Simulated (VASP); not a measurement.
Level of theory: r2SCAN meta-GGA, VASP's PBE PAW potentials (set 64) (plane waves; VASP).

VASP input:

### KPOINTS
```
Automatic mesh
0
Gamma
12 12 1
0 0 0
```

**INCAR**
```
SYSTEM=C(111) slab
PREC=Normal; ENCUT=450; LREAL=.False.
LASPH=.True.
EDIFF=1E-5; NELM=100; NELMIN=4
ALGO=Normal; LMIXTAU=.True.
ISMEAR=1; SIGMA=0.1
METAGGA=R2SCAN
IBRION=2; NSW=50; ISIF=2
EDIFFG=-0.03
LWAVE=.True.; LCHARG=.False.
DIPOL=0.5 0.5 0.5
LDIPOL=.True.; IDIPOL=3
```

File POSCAR:
```
C(111) slab
1
    2.5193597924     0.0000000000     0.0000000000
   -1.2596798962     2.1818290075    -0.0000000000
   -0.0000000000    -0.0000000000    25.2680545074
C
10
Direct
  0.0000000000   0.0000000000   0.3473580000
  0.3333330000   0.6666670000   0.3270060000
  0.6666670000   0.3333330000   0.4287670000
  0.0000000000   0.0000000000   0.4084150000
  0.3333330000   0.6666670000   0.5101760000
  0.6666670000   0.3333330000   0.4898240000
  0.0000000000   0.0000000000   0.5915850000
  0.3333330000   0.6666670000   0.5712330000
  0.6666670000   0.3333330000   0.6729940000
  0.0000000000   0.0000000000   0.6526420000
```

POTCAR, in this order: C (PBE.64 set). Program: vasp_std.

What VASP printed:

### OSZICAR
```
...
DAV:   5    -0.936344593931E+02    0.65756E-02   -0.88400E-02  1088   0.227E+00    0.271E-01
DAV:   6    -0.936458040234E+02   -0.11345E-01   -0.12116E-02  1076   0.899E-01    0.949E-02
DAV:   7    -0.936476462550E+02   -0.18422E-02   -0.36531E-03  1096   0.555E-01    0.468E-02
DAV:   8    -0.936471437486E+02    0.50251E-03   -0.10618E-03  1118   0.283E-01    0.247E-02
DAV:   9    -0.936481006325E+02   -0.95688E-03   -0.10765E-03  1012   0.315E-01    0.123E-02
DAV:  10    -0.936478624346E+02    0.23820E-03   -0.52226E-04  1016   0.222E-01    0.901E-03
DAV:  11    -0.936481192043E+02   -0.25677E-03   -0.41382E-04  1032   0.192E-01    0.725E-03
DAV:  12    -0.936482039351E+02   -0.84731E-04   -0.21709E-04  1036   0.137E-01    0.443E-03
DAV:  13    -0.936482049304E+02   -0.99528E-06   -0.23574E-04  1080   0.133E-01    0.307E-03
DAV:  14    -0.936484829459E+02   -0.27802E-03   -0.80586E-05  1018   0.852E-02    0.167E-03
DAV:  15    -0.936484494838E+02    0.33462E-04   -0.23592E-05   842   0.433E-02    0.102E-03
DAV:  16    -0.936486155013E+02   -0.16602E-03   -0.43314E-05   876   0.597E-02    0.117E-03
DAV:  17    -0.936486657601E+02   -0.50259E-04   -0.29471E-06   850   0.167E-02    0.923E-04
DAV:  18    -0.936486633597E+02    0.24004E-05   -0.69061E-06   714   0.251E-02
   2 F= -.93648663E+02 E0= -.93648803E+02  d E =-.638718E+00
       N       E                     dE             d eps       ncg     rms          rms(c)
DAV:   1    -0.939983813650E+02   -0.34972E+00   -0.71077E+01   998   0.546E+01    0.148E+00
DAV:   2    -0.940621097625E+02   -0.63728E-01   -0.80513E-01  1332   0.536E+00    0.910E-01
DAV:   3    -0.940635420847E+02   -0.14323E-02   -0.62627E-02  1268   0.196E+00    0.462E-01
DAV:   4    -0.940744394325E+02   -0.10897E-01   -0.37015E-02  1274   0.137E+00    0.182E-01
DAV:   5    -0.940861485624E+02   -0.11709E-01   -0.89551E-03  1086   0.785E-01    0.101E-01
DAV:   6    -0.940872990376E+02   -0.11505E-02   -0.10620E-03  1138   0.241E-01    0.295E-02
DAV:   7    -0.940872800469E+02    0.18991E-04   -0.30698E-04  1104   0.148E-01    0.160E-02
DAV:   8    -0.940873437951E+02   -0.63748E-04   -0.22977E-04  1132   0.122E-01    0.726E-03
DAV:   9    -0.940875165114E+02   -0.17272E-03   -0.19773E-04  1060   0.104E-01    0.361E-03
DAV:  10    -0.940876207097E+02   -0.10420E-03   -0.60704E-05   996   0.644E-02    0.300E-03
DAV:  11    -0.940876167320E+02    0.39777E-05   -0.33920E-05   982   0.455E-02
   3 F= -.94087617E+02 E0= -.94087543E+02  d E =-.107767E+01
       N       E                     dE             d eps       ncg     rms          rms(c)
DAV:   1    -0.940875143695E+02    0.10634E-03   -0.51404E-02  1062   0.149E+00    0.396E-02
DAV:   2    -0.940874404227E+02    0.73947E-04   -0.64444E-04  1342   0.155E-01    0.255E-02
DAV:   3    -0.940874522502E+02   -0.11827E-04   -0.62107E-05  1012   0.682E-02    0.134E-02
DAV:   4    -0.940875623475E+02   -0.11010E-03   -0.46207E-05   938   0.614E-02    0.602E-03
DAV:   5    -0.940875733993E+02   -0.11052E-04   -0.13889E-05   814   0.389E-02    0.305E-03
DAV:   6    -0.940875475270E+02    0.25872E-04   -0.36168E-06   794   0.182E-02    0.828E-04
DAV:   7    -0.940875578885E+02   -0.10361E-04   -0.35132E-06   700   0.176E-02    0.577E-04
DAV:   8    -0.940875958582E+02   -0.37970E-04   -0.14952E-06   614   0.125E-02    0.470E-04
DAV:   9    -0.940875862904E+02    0.95678E-05   -0.74592E-07   712   0.682E-03
   4 F= -.94087586E+02 E0= -.94087522E+02  d E =-.107764E+01
       N       E                     dE             d eps       ncg     rms          rms(c)
DAV:   1    -0.940850617956E+02    0.25341E-02   -0.97518E-01  1124   0.693E+00    0.162E-01
DAV:   2    -0.940863217314E+02   -0.12599E-02   -0.15244E-02  1384   0.864E-01    0.118E-01
DAV:   3    -0.940862102039E+02    0.11153E-03   -0.14610E-03  1140   0.304E-01    0.575E-02
DAV:   4    -0.940864154511E+02   -0.20525E-03   -0.43675E-04  1126   0.185E-01    0.260E-02
DAV:   5    -0.940868672742E+02   -0.45182E-03   -0.27419E-04  1000   0.153E-01    0.752E-03
DAV:   6    -0.940868837525E+02   -0.16478E-04   -0.41688E-05   896   0.560E-02    0.392E-03
DAV:   7    -0.940869059771E+02   -0.22225E-04   -0.21303E-05   886   0.427E-02    0.178E-03
DAV:   8    -0.940869254868E+02   -0.19510E-04   -0.13228E-05   768   0.354E-02    0.111E-03
DAV:   9    -0.940869273150E+02   -0.18282E-05   -0.29693E-06   812   0.148E-02
   5 F= -.94086927E+02 E0= -.94087057E+02  d E =0.658975E-03
       N       E                     dE             d eps       ncg     rms          rms(c)
DAV:   1    -0.940896113889E+02   -0.26859E-02   -0.26749E-01  1124   0.363E+00    0.856E-02
DAV:   2    -0.940898927844E+02   -0.28140E-03   -0.42897E-03  1390   0.470E-01    0.623E-02
DAV:   3    -0.940898049800E+02    0.87804E-04   -0.39709E-04  1118   0.160E-01    0.312E-02
DAV:   4    -0.940899566274E+02   -0.15165E-03   -0.10832E-04  1180   0.959E-02    0.142E-02
DAV:   5    -0.940900982621E+02   -0.14163E-03   -0.43811E-05  1040   0.618E-02    0.382E-03
DAV:   6    -0.940901169426E+02   -0.18681E-04   -0.33142E-06   882   0.175E-02    0.215E-03
DAV:   7    -0.940901197814E+02   -0.28388E-05   -0.51082E-06   714   0.200E-02
   6 F= -.94090120E+02 E0= -.94090138E+02  d E =-.253349E-02
       N       E                     dE             d eps       ncg     rms          rms(c)
DAV:   1    -0.940904001486E+02   -0.28321E-03   -0.18053E-01   988   0.287E+00    0.682E-02
DAV:   2    -0.940907183710E+02   -0.31822E-03   -0.34654E-03  1356   0.406E-01    0.531E-02
DAV:   3    -0.940903770928E+02    0.34128E-03   -0.53249E-04  1094   0.190E-01    0.304E-02
DAV:   4    -0.940906401475E+02   -0.26305E-03   -0.19086E-04  1040   0.118E-01    0.968E-03
DAV:   5    -0.940908813627E+02   -0.24122E-03   -0.14727E-04   996   0.107E-01    0.586E-03
DAV:   6    -0.940908759893E+02    0.53734E-05   -0.19682E-05   782   0.383E-02
   7 F= -.94090876E+02 E0= -.94090926E+02  d E =-.756208E-03
       N       E                     dE             d eps       ncg     rms          rms(c)
DAV:   1    -0.940909220136E+02   -0.40651E-04   -0.13636E-03  1026   0.251E-01    0.555E-03
DAV:   2    -0.940909285040E+02   -0.64904E-05   -0.29020E-05  1070   0.413E-02    0.434E-03
DAV:   3    -0.940909129695E+02    0.15534E-04   -0.60744E-06   692   0.222E-02    0.224E-03
DAV:   4    -0.940909456589E+02   -0.32689E-04   -0.35655E-06   682   0.180E-02    0.773E-04
DAV:   5    -0.940909425322E+02    0.31267E-05   -0.12832E-06   622   0.107E-02
   8 F= -.94090943E+02 E0= -.94090991E+02  d E =-.822751E-03
       N       E                     dE             d eps       ncg     rms          rms(c)
DAV:   1    -0.940909157380E+02    0.29921E-04   -0.37399E-02   992   0.135E+00    0.369E-02
DAV:   2    -0.940908754075E+02    0.40331E-04   -0.76751E-04  1304   0.197E-01    0.246E-02
DAV:   3    -0.940908703469E+02    0.50606E-05   -0.53049E-05  1044   0.716E-02    0.142E-02
DAV:   4    -0.940909561773E+02   -0.85830E-04   -0.34311E-05   836   0.563E-02    0.403E-03
DAV:   5    -0.940909955516E+02   -0.39374E-04   -0.33695E-05   834   0.573E-02    0.230E-03
DAV:   6    -0.940910422352E+02   -0.46684E-04   -0.76755E-06   790   0.230E-02    0.141E-03
DAV:   7    -0.940909938437E+02    0.48392E-04   -0.22186E-06   664   0.145E-02    0.629E-04
DAV:   8    -0.940910020185E+02   -0.81747E-05   -0.16954E-06   646   0.118E-02
   9 F= -.94091002E+02 E0= -.94091054E+02  d E =-.594862E-04
       N       E                     dE             d eps       ncg     rms          rms(c)
DAV:   1    -0.940910292354E+02   -0.35392E-04   -0.49209E-03   996   0.489E-01    0.132E-02
DAV:   2    -0.940910112812E+02    0.17954E-04   -0.10199E-04  1324   0.722E-02    0.896E-03
DAV:   3    -0.940910489037E+02   -0.37622E-04   -0.62979E-06   716   0.268E-02    0.527E-03
DAV:   4    -0.940910541521E+02   -0.52485E-05   -0.51466E-06   692   0.224E-02
  10 F= -.94091054E+02 E0= -.94091106E+02  d E =-.111620E-03
```

### OUTCAR
```
------------------------ aborting loop because EDIFF is reached ----------------------------------------
  FORCE on cell =-STRESS in cart. coord.  units (eV):
  Direction    XX          YY          ZZ          XY          YZ          ZX
  --------------------------------------------------------------------------------------
  Total       -0.6180734     -0.6180731      0.0395194      0.0000000      0.0000000      0.0000000
  in kB       -7.1296452     -7.1296415      0.4558667      0.0000000      0.0000000      0.0000000
  external PRESSURE =      -4.6011400 kB  Pullay stress =       0.0000000 kB
  volume of cell :      138.89
      direct lattice vectors                 reciprocal lattice vectors
     2.519359792  0.000000000  0.000000000     0.396926236  0.229165530  0.000000000
    -1.259679896  2.181829008  0.000000000     0.000000000  0.458331059  0.000000000
     0.000000000  0.000000000 25.268054507     0.000000000  0.000000000  0.039575663
 POSITION                                       TOTAL-FORCE (eV/Angst)
 -----------------------------------------------------------------------------------
      0.00000      0.00000      8.64349        -0.000000      0.000000     -0.004422
     -0.00000      1.45455      8.37767        -0.000000     -0.000000     -0.025627
      1.25968      0.72728     10.81851         0.000000     -0.000000      0.010639
      0.00000      0.00000     10.33686         0.000000      0.000000     -0.017067
     -0.00000      1.45455     12.88784         0.000000      0.000000     -0.008107
      1.25968      0.72728     12.38022        -0.000000      0.000000      0.008107
     -0.00000      0.00000     14.93120        -0.000000      0.000000      0.017067
     -0.00000      1.45455     14.44954        -0.000000      0.000000     -0.010639
      1.25968      0.72728     16.89039        -0.000000      0.000000      0.025627
      0.00000      0.00000     16.62456         0.000000      0.000000      0.004422
 -----------------------------------------------------------------------------------
    total drift:                                0.000000     -0.000000      0.000000
  FREE ENERGIE OF THE ION-ELECTRON SYSTEM (eV)
  ---------------------------------------------------
  free  energy   TOTEN  =       -94.0910541521 eV

  energy  without entropy=      -94.0912087728  energy(sigma->0) =      -94.09110569

 reached required accuracy - stopping structural energy minimisation
```
(Selected blocks of OUTCAR.)

**CONTCAR**
```
C(111) slab
   1.00000000000000
     2.5193597924000000    0.0000000000000000    0.0000000000000000
    -1.2596798962000000    2.1818290075000002    0.0000000000000000
     0.0000000000000000    0.0000000000000000   25.2680545073999987
  C
    10
Direct
     0.0000000000000000    0.0000000000000000    0.3420719399510064
     0.3333330000000032    0.6666669999999968    0.3315517767360594
     0.6666669999999968    0.3333330000000032    0.4281496901986060
     0.0000000000000000    0.0000000000000000    0.4090879895549246
     0.3333330000000032    0.6666669999999968    0.5100446573431830
     0.6666669999999968    0.3333330000000032    0.4899553426568169
     0.0000000000000000    0.0000000000000000    0.5909120104450754
     0.3333330000000032    0.6666669999999968    0.5718503098013940
     0.6666669999999968    0.3333330000000032    0.6684482232639406
     0.0000000000000000    0.0000000000000000    0.6579280600489936
```

OUTCAR:
```
 val. band max:        1.5121557777   @ k =   0.3333   0.0833   0.0000

 cond. band min:       1.5822117212   @ k =   0.3333   0.0833   0.0000


 Fermi energy:         1.5715894294

 k-point     1 :       0.0000    0.0000    0.0000
  band No.  band energies     occupation
      1     -22.7090      2.00000
      2     -21.5761      2.00000
      3     -20.2420      2.00000
      4     -18.7350      2.00000
      5     -17.3377      2.00000
      6     -12.3814      2.00000
      7      -9.3568      2.00000
      8      -6.4776      2.00000
      9      -3.4851      2.00000
     10      -3.1445      2.00000
     11      -3.1444      2.00000
     12      -2.4731      2.00000
     13      -2.4730      2.00000
     14      -1.8220      2.00000
     15      -1.8219      2.00000
     16      -1.2573      2.00000
     17      -1.2572      2.00000
     18      -0.7524      2.00000
     19      -0.7523      2.00000
     20       1.4787      2.03222
     21       2.8895     -0.00000
     22       6.3234      0.00000
     23       6.3235      0.00000
     24       6.4151      0.00000
     25       6.4161      0.00000
     26       7.2018      0.00000

 k-point     2 :       0.0833    0.0000    0.0000
  band No.  band energies     occupation
      1     -22.5306      2.00000
      2     -21.3993      2.00000
      3     -20.0682      2.00000
      4     -18.5667      2.00000
      5     -17.1768      2.00000
      6     -12.2248      2.00000
      7      -9.2066      2.00000
      8      -6.3519      2.00000
      9      -4.0573      2.00000
     10      -3.5528      2.00000
     11      -3.5041      2.00000
     12      -3.2688      2.00000
     13      -2.8442      2.00000
     14      -2.6256      2.00000
     15      -2.1526      2.00000
     16      -2.0019      2.00000
     17      -1.5447      2.00000
     18      -1.4791      2.00000
     19      -1.0130      2.00000
     20       1.6222      0.25262
     21       2.7407     -0.00000
     22       6.2762      0.00000
...
```

Only the atoms relax here (ISIF=2): the cell is held fixed, so stress is left in the plane. The slab is metallic on this mesh, with partly filled surface bands, so the printed band edges don't mark a gap.

The cell is a thin slab with vacuum, built from C (diamond): (111) face, bare and unreconstructed (1×1), run without spin polarisation. The real clean surface reconstructs to 2×1, which this cell can't show.
